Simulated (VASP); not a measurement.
OSZICAR of a VASP run on ZnO:

OSZICAR:
```
       N       E                     dE             d eps       ncg     rms          rms(c)
DAV:   1    -0.103882224933E+03   -0.10388E+03   -0.58137E-05  2923   0.173E-01    0.144E-02
DAV:   2    -0.103882222651E+03    0.22819E-05   -0.26681E-05  2804   0.104E-01    0.403E-03
DAV:   3    -0.103882222762E+03   -0.11139E-06   -0.69433E-06  2596   0.121E-02    0.338E-03
DAV:   4    -0.103882222533E+03    0.22946E-06   -0.67834E-07  1548   0.414E-03
   1 F= -.10388222E+03 E0= -.10388222E+03  d E =-.659668E-17
```

Q: Which electronic solver shows in the log?

A: It is blocked Davidson (ALGO = Normal, or the opening steps of other solvers). The INCAR had ALGO = Normal.

Q: Can the final energy be trusted as converged?

A: The run converged. It stopped with EDIFF = 1E-6, NELM = 100 (PBE GGA, plane waves, VASP's PBE PAW potentials (set 64)).

The cell is a thin slab with vacuum, built from ZnO (wurtzite): (110) face.
